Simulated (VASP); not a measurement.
The input files of a VASP run:

### INCAR
```
ALGO  =  Normal
EDIFF  =  1E-7
EDIFFG  =  -0.01
ENCUT  =  600
GGA  =  PE
IBRION  =  2
ISIF  =  2
ISMEAR  =  0
LASPH  =  T
LCHARG  =  F
LMAXMIX  =  4
LREAL  =  F
LWAVE  =  F
NELM  =  100
NSW  =  30
PREC  =  Accurate
SIGMA  =  0.05
SYSTEM  =  GaN
```

### KPOINTS
```
Automatic mesh
0
Gamma
8 8 4
0 0 0
```

File POSCAR:
```
GaN
1
    1.5677584568    -2.7637245554     0.0000000000
    1.6513945028     2.8120118498     0.0000000000
    0.0000000000     0.0000000000     5.2396186207
Ga N
2 2
Direct
  0.6666670000   0.3333330000   0.5000411912
  0.3333330000   0.6666670000   0.0000411912
  0.6666670000   0.3333330000   0.8769588088
  0.3333330000   0.6666670000   0.3769588088
```

POTCAR, in this order: Ga_d N (PBE.64 set). Program: vasp_std.

**Question.** Write an equivalent input for the unnamed code.

**Answer.** One equivalent input (not run):
Unnamed-code input:
```yaml
crystal:
  lattice:
    - [1.5677585, -2.7637246, 0.0000000]
    - [1.6513945, 2.8120118, 0.0000000]
    - [0.0000000, 0.0000000, 5.2396186]
  atoms:
    - { symbol: Ga, position: [0.6666670, 0.3333330, 0.5000412] }
    - { symbol: Ga, position: [0.3333330, 0.6666670, 0.0000412] }
    - { symbol: N, position: [0.6666670, 0.3333330, 0.8769588] }
    - { symbol: N, position: [0.3333330, 0.6666670, 0.3769588] }
kpoints:
  mp_grid: { grid: [8, 8, 4] }
hamiltonian:
  xc: pbe
  pseudopotentials: { kind: paw }
scf:
  occupations: { method: gaussian, width: 0.05 }
  max_iter: 100
relax:
  max_steps: 30
  f_tol: 0.01
output: { forces: true, stress: true, eigenvalues: true }
```
What does not carry over: each code has its own PAW files, so the cut-off isn't converted (ENCUT is set for VASP's; basis.ecutwfc is left out, and the unnamed code then takes the one that its files recommend); the unnamed code stops its SCF on the density residual and VASP on the energy change (EDIFF).

The compound is GaN in the wurtzite structure. This cell was strained or had an atom moved on purpose. Symmetry was kept, so distortions that lower it aren't found.
